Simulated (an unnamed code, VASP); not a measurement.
# Zn2CdSe2S: VASP beside the unnamed code, part 2 of 2

One calculation is typed for both programs; each brings its own data sets. How far apart do they land? The cell is generated by rule, not measured, and may not be a known phase. The cell is taken from a series of runs on this material, whose earlier steps may have relaxed, scaled, displaced or heated it; both programs get it as it stands.

VASP 6.6.1 and the unnamed code.

So far: The structure; VASP: relaxation of cell and atoms, PBEsol, pair 1.

The structure was built from a prototype and need not be the compound's stable phase.

## 3. The unnamed code: relaxation of cell and atoms, PBEsol, pair 1

Level of this step: the unnamed code beside VASP: Kohn-Sham DFT, plane waves, PBEsol (unnamed code).

The unnamed code runs on its default PAW (the set named soft_2) files.

The same cell, functional, mesh and smearing now go to the unnamed code, which takes its cutoff from its data sets.

Contents of input.yaml:

```yaml
crystal:
  lattice:
    - [2.8492164725, 2.8492164725, 0.0]
    - [-2.8265600796, 2.8265600796, 0.0]
    - [2.837888276, 0.0113281965, 8.5819115625]
  atoms:
    - { symbol: Cd, position: [0.6606055082, 0.3393944918, 0.6787889835] }
    - { symbol: S, position: [0.0727871475, 0.4272128525, 0.854425705] }
    - { symbol: Se, position: [0.419849859, 0.080150141, 0.1603002819] }
    - { symbol: Se, position: [0.7581503701, 0.7418496299, 0.4836992598] }
    - { symbol: Zn, position: [0.000469386, -0.000469386, -0.0009387719] }
    - { symbol: Zn, position: [0.3381377292, 0.6618622708, 0.3237245417] }
kpoints:
  mp_grid: { grid: [6, 6, 6] }
hamiltonian:
  xc: pbesol
scf:
  occupations: { method: gaussian, width: 0.02 }
output:
  forces: true
  stress: true
  eigenvalues: true
relax:
  adjacent_minimum: "off"
  f_tol: 0.005
  max_steps: 80
  cell: { stress_tol: 0.05 }
```

On the command line:

```sh
$ dft run input.yaml --threads 8 --pin off --max-ram 14336MiB --backend cpu --events-out ev --progress --plain --runs-dir out
```

Numbers of over 12 decimals in the logs are rounded to 6 here.

The program printed:

```text
Engine: dft, x86_64-unknown-linux-gnu
Pseudopotentials: kind: paw
Pseudopotential: Cd, paw, valence charge 20, recommended cutoff 420 eV (normal), Cd.paw
Pseudopotential: S, paw, valence charge 6, recommended cutoff 420 eV (normal), S.paw
Pseudopotential: Se, paw, valence charge 16, recommended cutoff 420 eV (normal), Se.paw
Pseudopotential: Zn, paw, valence charge 12, recommended cutoff 420 eV (normal), Zn.paw
Functional definition: PBEsol
  exchange = pbesol_x
  correlation = pbesol_c
Crystal: 6 atoms, lattice volume = 138.229 Å³
Basis set: ecut = 420 eV, 2729 PW (Γ), exchange–correlation on 54×54×128 points (8 copies of the dense FFT grid, shifted against one another)
Bands: 50, of which v1, the nominal top of the filled ones, is band 41 counted from 1 (40 counted from 0)
Symmetry: 4 space group operations
Space group: Imm2 (ITA 44), of the structure as read, at distance tolerance 5.2e-5 Å
k-points: 46 of 216 (time reversal used)
Non-local potential: Cd, projectors of the file, l = 0: 3, l = 1: 2, l = 2: 2, l = 3: 1
Non-local potential: S, projectors of the file, l = 0: 2, l = 1: 2, l = 2: 2
Non-local potential: Se, projectors of the file, l = 0: 2, l = 1: 2, l = 2: 3, l = 3: 1
Non-local potential: Zn, projectors of the file, l = 0: 2, l = 1: 2, l = 2: 3, l = 3: 1
PAW form: soft (Blöchl's): semilocal exchange-correlation on the pseudo side does not see the compensation charge
PAW frozen core: Cd, regenerated for the run's functional, and the local potential with it (the file was generated under x = pbe(κ = 0.804, μ = 0.219515), c = pbe(β = 0.066725))
PAW frozen core: S, regenerated for the run's functional, and the local potential with it (the file was generated under x = pbe(κ = 0.804, μ = 0.219515), c = pbe(β = 0.066725))
PAW frozen core: Se, regenerated for the run's functional, and the local potential with it (the file was generated under x = pbe(κ = 0.804, μ = 0.219515), c = pbe(β = 0.066725))
PAW frozen core: Zn, regenerated for the run's functional, and the local potential with it (the file was generated under x = pbe(κ = 0.804, μ = 0.219515), c = pbe(β = 0.066725))
PAW one-centre angular grid: Cd, 590 points (default); XC on 64 Gauss nodes
PAW one-centre angular grid: S, 110 points (default); XC on 64 Gauss nodes
PAW one-centre angular grid: Se, 590 points (default); XC on 64 Gauss nodes
PAW one-centre angular grid: Zn, 590 points (default); XC on 64 Gauss nodes
Initial density: superposition of atomic densities (neutral atoms: chi_scale 0, normalization atom), corrected by the library's trained network
Initial wavefunctions: pseudopotential atomic-orbital guess
Functional: x = pbesol(κ = 0.804, μ = 0.123457), c = pbesol(β = 0.046)
SCF iter   1: F=—  HF=-26483.137575 eV  |F-HF|=—  |Δ(HF+E_count)|=         —  Δρ=4.41e-3  dr2=3.22e-2  ethr=1.77e-3  ⟨swp⟩=6.8  Hψ=8580  notcnv=0  defer=1
preconditioner: auto → Resta (q_TF=auto, 2.501 Å⁻¹)  ε∞=5.2  [insulator: Δε(μ)=0.950 eV  Ē_g=11.265 eV  σ=0.020 eV  W_gap=1.00  n_scr=42 (ndim 8)  ℏωp=23.2 eV  f_vac=0.117  D(μ)=0.00/eV (n_scr^D=0)  ε∞_Penn≈5.2]
SCF iter   2: F=—  HF=-26483.129790 eV  |F-HF|=—  |Δ(HF+E_count)|=   7.78e-3  Δρ=1.68e-3  dr2=6.40e-3  ethr=3.93e-5  ⟨swp⟩=2.0  Hψ=3904  notcnv=0  defer=156
SCF iter   3: F=—  HF=-26483.128677 eV  |F-HF|=—  |Δ(HF+E_count)|=   1.11e-3  Δρ=1.02e-3  dr2=1.23e-3  ethr=7.81e-6  ⟨swp⟩=2.0  Hψ=3588  notcnv=0  defer=156
SCF iter   4: F=—  HF=-26483.128403 eV  |F-HF|=—  |Δ(HF+E_count)|=   2.74e-4  Δρ=3.73e-4  dr2=2.09e-4  ethr=1.50e-6  ⟨swp⟩=2.0  Hψ=3027  notcnv=0  defer=156
SCF iter   5: F=—  HF=-26483.128472 eV  |F-HF|=—  |Δ(HF+E_count)|=   6.86e-5  Δρ=1.33e-4  dr2=3.79e-5  ethr=2.55e-7  ⟨swp⟩=2.0  Hψ=3102  notcnv=0  defer=156
SCF iter   6: F=—  HF=-26483.128508 eV  |F-HF|=—  |Δ(HF+E_count)|=   3.69e-5  Δρ=5.12e-5  dr2=3.82e-6  ethr=4.62e-8  ⟨swp⟩=2.0  Hψ=3477  notcnv=0  defer=156
SCF iter   7: F=—  HF=-26483.128513 eV  |F-HF|=—  |Δ(HF+E_count)|=   4.68e-6  Δρ=1.67e-5  dr2=3.56e-7  ethr=4.66e-9  ⟨swp⟩=2.0  Hψ=3846  notcnv=0  defer=156
SCF iter   8: F=-26483.128514 eV  HF=-26483.128514 eV  |F-HF|=3.29e-9  |Δ(HF+E_count)|=   5.13e-7  Δρ=8.05e-6  dr2=6.03e-8  ethr=1.22e-10  ⟨swp⟩=9.5  Hψ=11053  notcnv=0
SCF 1 converged in 8 iterations: F = -26483.128514 eV  dr2 = 6.03e-8
  greatest PAW one-centre occupation: 1.000 electrons in one spin orbital (limit 2), on the Cd atom at site 0 (counted from 0), in its partial waves of l = 0
relax step   1: F+E_penalty+E_count = -26483.12851356 eV  Δ(F+E_penalty+E_count) = +0.000e0 eV  max|allowed force component| = 1.241e-2 eV/Å  Δτ_max = 0.0000 Å  P = +0.032 GPa  Ω = 138.229 Å³  (8 SCF iters, dr2 threshold 1.00e-7 eV, accepted)
[...]
relax step   2: F+E_penalty+E_count = -26483.12857020 eV  Δ(F+E_penalty+E_count) = -5.663e-5 eV  max|allowed force component| = 5.757e-3 eV/Å  Δτ_max = 0.0012 Å  P = +0.007 GPa  Ω = 138.283 Å³  energy of the carried Pulay correction = -1.464e-5 eV  (6 SCF iters, dr2 threshold 1.61e-8 eV, accepted)
[...]
relax step   3: F+E_penalty+E_count = -26483.12857847 eV  Δ(F+E_penalty+E_count) = -8.275e-6 eV  max|allowed force component| = 1.713e-3 eV/Å  Δτ_max = 0.0006 Å  P = -0.000 GPa  Ω = 138.297 Å³  energy of the carried Pulay correction = -1.842e-5 eV  (5 SCF iters, dr2 threshold 2.07e-9 eV, accepted)
[...]
relax step   4: F+E_penalty+E_count = -26483.12859482 eV  Δ(F+E_penalty+E_count) = -1.635e-5 eV  max|allowed force component| = 1.716e-3 eV/Å  Δτ_max = 0.0000 Å  P = -0.000 GPa  Ω = 138.297 Å³  stress off target by 3.68e-3 GPa  SCF on the basis re-selected at this cell (its energy is not comparable with the rows above)  (5 SCF iters)
basis re-selected at this cell: Δ(F+E_penalty+E_count) = -1.635e-5 eV, ΔP = -0.000 GPa vs the last step (what re-selecting the basis moved, of the pressure what is left beyond the Pulay correction that the steps carried, after the strain that the cell walked since its last selection, with what the two solves' SCF thresholds leave and, on support functions, any second-order correction that the steps lacked; it is no m [...]
SCF converged after 5 iterations
Free energy (F): -26483.128595 eV
Harris-Foulkes:  -26483.128595 eV  (|F-HF|=2.91e-11)
Internal energy: -26483.128595 eV  (E = F + TS)
E sigma→0 (E₀):  -26483.128595 eV
Fermi energy:    7.556433 eV
--- Per-component energies (eV) ---
  E_band       = -1263.518639
  E_kinetic    = 1112.293163
  E_local      = -12956.713920  (includes V_loc(G=0)·N_el)
  E_nonlocal   = 110.727386
  E_hartree    = 5990.733936
  E_xc         = -749.616428
  E_vxc        = -609.697377  (∫ρ·V_xc dr)
  E_paw        = -11915.886848  (= ΣΔE_a)
  E_vpaw       = -901.594312  (= ΣTr[D̂ρ^β])
  E_aug_tail   = -0.001856  (compensation charges beyond the density's cutoff)
  E_ewald      = -8078.679547
  E_core_change = 4.015520  (= ΣΔE_core)
  E_smearing   = -0.000000  (= −TS)
  E_closure    = 0.000000  (closes the sum)
  Σ components = -26483.128595   (vs F -26483.128595, Δ=0.00e0)
--- Forces (eV/Å), atoms counted from 1 ---
  atom   1  Cd     0.00000000    -0.00000000    -0.00146833
  atom   2  S     -0.00000000     0.00000000     0.00171601
  atom   3  Se     0.00000000    -0.00000000    -0.00043930
  atom   4  Se     0.00000000    -0.00000000    -0.00010220
  atom   5  Zn     0.00000000    -0.00000000    -0.00049691
  atom   6  Zn    -0.00000000     0.00000000     0.00079133
  max |Σ_I F_I| component: 5.95e-7 eV/Å
--- Stress (GPa, compression-positive) ---
       -0.000015       0.003667      -0.000000
        0.003667      -0.000015       0.000000
       -0.000000       0.000000      -0.000248
  P = ⅓ Tr σ = -0.0001 GPa (-0.001 kbar)
--- Band table (eV; the first three rows and the last of 46) ---
  k-point 0: bands = [... 37 lower, 5.5278, 6.8462, 6.9518, 7.0666, 8.0462, 10.3307, 10.5333, 10.6859, ... 5 higher]
  k-point 1: bands = [... 37 lower, 5.6506, 6.4596, 6.8658, 6.9935, 8.4553, 10.1938, 10.5655, 10.7787, ... 5 higher]
  k-point 2: bands = [... 37 lower, 5.8755, 5.8934, 6.6397, 6.8149, 9.1559, 10.0497, 10.4639, 10.7149, ... 5 higher]
  k-point 45: bands = [... 37 lower, 4.5463, 4.5678, 4.7647, 4.8107, 10.0651, 10.6418, 10.6801, 11.2737, ... 5 higher]
--- Relaxed structure (3 steps of the walk, 3 accepted, 1 SCFs on fresh bases) ---
  F+E_penalty+E_count = -26483.12859482 eV   max|allowed force component| = 1.716e-3 eV/Å   (the final SCF, on the basis selected at the relaxed cell)
  cell:  # Å, volume = 138.2968 Å³
    - [2.846826, 2.846826, 3.0369725778401913e-19]
    - [-2.825176, 2.825176, -1.6460040620337222e-11]
    - [2.836001, 0.010825, 8.597570]
  atoms:
    - { symbol: Cd, position: [0.660694, 0.339306, 0.678612] }
    - { symbol: S, position: [0.072773, 0.427227, 0.854453] }
    - { symbol: Se, position: [0.419771, 0.080229, 0.160458] }
    - { symbol: Se, position: [0.758092, 0.741908, 0.483816] }
    - { symbol: Zn, position: [0.000461557, -0.000461557, -0.000923114] }
    - { symbol: Zn, position: [0.338208, 0.661792, 0.323584] }
```

The job ended after 5.1 s (8 threads of AMD EPYC 9R45 (Zen 5), shared host; peak memory 0.84 GiB).

In the SCF lines HF is the Harris–Foulkes energy and dr2 the Hartree energy of the density residual, in eV; the loop may stop once dr2 is under the threshold and the program's other checks hold. Hψ counts applications of the Hamiltonian.

## 4. Differences

Known differences besides the potentials themselves: the data sets hold 82 valence electrons in the unnamed code (on its default PAW (the set named soft_2) files) and 54 in VASP; the cutoff is 420 eV in the unnamed code and 500 eV in VASP; the unnamed code makes its cores anew for this functional, VASP keeps those of its PBE data sets; the unnamed code adds a Pulay correction to the stress that steers its cell, VASP none. Total energies have different zeros and are not compared.

Both answers:

```csv
quantity,unnamed code,VASP,difference
volume (Å³),138.30,138.92,-0.45 %
"edge a after relaxation, in the typed setting (Å)",4.026,4.035,-0.22 %
"edge b after relaxation, in the typed setting (Å)",3.995,4.002,-0.16 %
"edge c after relaxation, in the typed setting (Å)",9.053,9.061,-0.09 %
```

## 5. VASP: relaxation of cell and atoms, PBEsol, pair 2

The relaxed volume is the usual yardstick between codes: in a stiff, nearly cubic crystal its relative difference is about their pressure difference at one cell divided by the bulk modulus.

Contents of INCAR:

```
SYSTEM = Zn2CdSe2S
PREC = Accurate
ENCUT = 500
EDIFF = 1E-07
NELM = 120
ISMEAR = 0
SIGMA = 0.01
LREAL = .FALSE.
ALGO = Normal
GGA = PS
NBANDS = 33
LORBIT = 11
LWAVE = .FALSE.
LCHARG = .FALSE.
ISIF = 3
IBRION = 2
NSW = 80
EDIFFG = -0.005
LASPH = .TRUE.
GGA_COMPAT = .FALSE.
NELMIN = 4
EFERMI = MIDGAP
KPAR = 2
```

Contents of POSCAR:

```
Zn2CdSe2S
1.0
    2.8468260000      2.8468260000      0.0000000000
   -2.8251760000      2.8251760000      0.0000000000
    2.8360010000      0.0108250000      8.5975700000
Cd S Se Zn
1 1 2 2
Direct
    0.6606941845      0.3393058155      0.6786116310
    0.0727734116      0.4272265885      0.8544531769
    0.4197708771      0.0802291229      0.1604582458
    0.7580921121      0.7419078880      0.4838157759
    0.0004615839      0.9995384161      0.9990768322
    0.3382078308      0.6617921692      0.3235843384
```

Contents of KPOINTS:

```
Automatic mesh
0
Gamma
8 8 8
0 0 0
```

Potentials, in the order of the species: Cd, S, Se and Zn (PBE family, release 64).

On the command line:

```sh
$ mpirun -np 2 vasp_std
```

The program printed:

```text
[banner, memory and clock lines left out]
running    2 mpi-ranks, on    1 nodes
[...]
[... a notice as in an earlier step ...]

 LDA part: xc-table for (Slater+PW92), standard interpolation
 POSCAR, INCAR and KPOINTS ok, starting setup
[...]
entering main loop
       N       E                     dE             d eps       ncg     rms          rms(c)
DAV:   1     0.412941415460E+03    0.41294E+03   -0.24969E+04  6270   0.173E+03
DAV:   2     0.205835547233E+02   -0.39236E+03   -0.38193E+03  6451   0.401E+02
DAV:   3    -0.204095015562E+02   -0.40993E+02   -0.40639E+02  7332   0.130E+02
DAV:   4    -0.214689640180E+02   -0.10595E+01   -0.10572E+01  7369   0.207E+01
[...]
DAV:  14    -0.203628066658E+02   -0.37164E-06   -0.25091E-06  7845   0.119E-02    0.201E-03
DAV:  15    -0.203628070019E+02   -0.33612E-06   -0.81546E-07  6697   0.926E-03    0.123E-03
DAV:  16    -0.203628070147E+02   -0.12775E-07   -0.66537E-08  5051   0.568E-03
   1 F= -.20362807E+02 E0= -.20362807E+02  d E =-.203628E+02
[... from here on, the cycles between the ionic steps are left out ...]
   2 F= -.20363350E+02 E0= -.20363350E+02  d E =-.543274E-03
   3 F= -.20363419E+02 E0= -.20363419E+02  d E =-.612286E-03
   4 F= -.20363419E+02 E0= -.20363419E+02  d E =-.611862E-03
   5 F= -.20363434E+02 E0= -.20363434E+02  d E =-.155790E-04
   6 F= -.20363444E+02 E0= -.20363444E+02  d E =-.250348E-04
[...]
reached required accuracy - stopping structural energy minimisation
```

OUTCAR, selected parts (step 5):

```text
  Total        0.0013145      0.0013145      0.0186460     -0.0030093      0.0000000      0.0000000
  in kB        0.0151615      0.0151615      0.2150650     -0.0347094      0.0000000      0.0000000
  external PRESSURE =       0.0817960 kB  Pullay stress =       0.0000000 kB

 POSITION                                       TOTAL-FORCE (eV/Angst)
 -----------------------------------------------------------------------------------
      2.85063      2.85063      5.84545         0.000000      0.000000      0.000477
      1.42532      1.42532      7.36269         0.000000      0.000000      0.002773
      1.42532      1.42532      1.38205         0.000000      0.000000     -0.000000
      1.43643      4.26483      4.16612        -0.000000      0.000000     -0.002748
      0.01112      2.83951      8.60624         0.000000     -0.000000      0.004151
      0.01112      2.83951      2.78716        -0.000000     -0.000000     -0.004654
 -----------------------------------------------------------------------------------
    total drift:                               -0.000305     -0.000062     -0.001488

  FREE ENERGIE OF THE ION-ELECTRON SYSTEM (eV)
  ---------------------------------------------------
  free  energy   TOTEN  =       -20.3634439116 eV

  energy  without entropy=      -20.3634439116  energy(sigma->0) =      -20.36344391

[... 1 part as in an earlier step ...]

[... 3 further parts left out ...]
[key lines of the parts left out:]
E-fermi :   2.1122
```

## 6. The unnamed code: relaxation of cell and atoms, PBEsol, pair 2

The same cell, functional and mesh now go to the unnamed code, which takes its cutoff from its data sets.

The cell is taken from a series of runs on this material, whose earlier steps may have relaxed, scaled, displaced or heated it; both programs get it as it stands.

Contents of input.yaml:

```yaml
crystal:
  lattice:
    - [2.8468264971, 2.8468264971, 0.0]
    - [-2.8251756057, 2.8251756057, 0.0]
    - [2.8360010514, 0.0108254457, 8.5975702075]
  atoms:
    - { symbol: Cd, position: [0.660694197, 0.339305803, 0.678611606] }
    - { symbol: S, position: [0.0727734309, 0.4272265691, 0.8544531382] }
    - { symbol: Se, position: [0.4197708968, 0.0802291032, 0.1604582064] }
    - { symbol: Se, position: [0.7580921121, 0.7419078879, 0.4838157758] }
    - { symbol: Zn, position: [0.0004615571, -0.0004615571, -0.0009231143] }
    - { symbol: Zn, position: [0.338207806, 0.661792194, 0.323584388] }
kpoints:
  mp_grid: { grid: [8, 8, 8] }
hamiltonian:
  xc: pbesol
scf:
  occupations: { method: fixed }
output:
  forces: true
  stress: true
  eigenvalues: true
relax:
  adjacent_minimum: "off"
  f_tol: 0.001
  max_steps: 60
  cell: { stress_tol: 0.01 }
```

On the command line:

```sh
$ dft run input.yaml --threads 8 --pin off --max-ram 14336MiB --backend cpu --events-out ev --progress --plain --runs-dir out
```

The program printed:

```text
[...]
Crystal: 6 atoms, lattice volume = 138.297 Å³
Basis set: ecut = 420 eV, 2729 PW (Γ), exchange–correlation on 54×54×128 points (8 copies of the dense FFT grid, shifted against one another)
Bands: 50, of which v1, the nominal top of the filled ones, is band 41 counted from 1 (40 counted from 0)
Symmetry: 4 space group operations
[...]
k-points: 95 of 512 (time reversal used)
[...]
- [-2.823836, 2.823836, -2.8064594203177294e-19]
    - [2.834731, 0.010894, 8.604343]
  atoms:
    - { symbol: Cd, position: [0.660702, 0.339298, 0.678596] }
    - { symbol: S, position: [0.072772, 0.427228, 0.854457] }
    - { symbol: Se, position: [0.419769, 0.080231, 0.160461] }
    - { symbol: Se, position: [0.758093, 0.741907, 0.483814] }
    - { symbol: Zn, position: [0.000463836, -0.000463836, -0.000927671] }
    - { symbol: Zn, position: [0.338201, 0.661799, 0.323599] }
[key lines of the parts left out:]
SCF converged after 5 iterations
Free energy (F): -26483.133425 eV
Fermi energy:    7.068353 eV
P = ⅓ Tr σ = -0.0006 GPa (-0.006 kbar)
```

It took 9.5 s on 8 threads of AMD EPYC 9R45 (Zen 5), shared host; peak memory 1 GiB.

## 7. Comparison

What differs besides the data sets and the points named for the pairs above, as far as they apply: fixed occupations in the unnamed code, narrow Gaussian smearing in VASP; the data sets hold 82 valence electrons in the unnamed code (on its default PAW (the set named soft_2) files) and 54 in VASP. Total energies have different zeros and are not compared.

The two programs side by side:

```csv
quantity,unnamed code,VASP,difference
volume (Å³),138.28,138.91,-0.45 %
"edge a after relaxation, in the typed setting (Å)",4.024,4.031,-0.18 %
"edge b after relaxation, in the typed setting (Å)",3.994,4.000,-0.16 %
"edge c after relaxation, in the typed setting (Å)",9.059,9.070,-0.12 %
```

## 8. What came out

| Item | Value |
| --- | --- |
| difference in volume (relaxation of cell and atoms, PBEsol, pair 1) | -0.45 % |
| difference in volume (relaxation of cell and atoms, PBEsol, pair 2) | -0.45 % |

**Reading.** The difference in volume is -0.45 % (relaxation of cell and atoms, PBEsol, pair 1), within the 1.2 % picked in this series as the mark of a large difference, as far as the stopping tolerances let one tell. The data sets hold unlike numbers of valence electrons (82 in the unnamed code and 54 in VASP), so part of the differences may come from the potentials. 1 further pair of this series is not shown here. How closely two codes agree says nothing of how well the functional describes the real material.

[Lines on the potential files, build, host, timing and source positions are cut from VASP's logs without a mark.]

[Logs are printed without paths, hosts, clocks, repeated set-up lines and the standing remarks that a program may print on its own settings, such as how far it seeks lower states.]

[Hosts, paths, dates, database ids (printed as entryN), source tags and the programs' standing remarks are cut or masked in the printed files.]

[VASP runs that did not converge can be left out without a line of their own.]
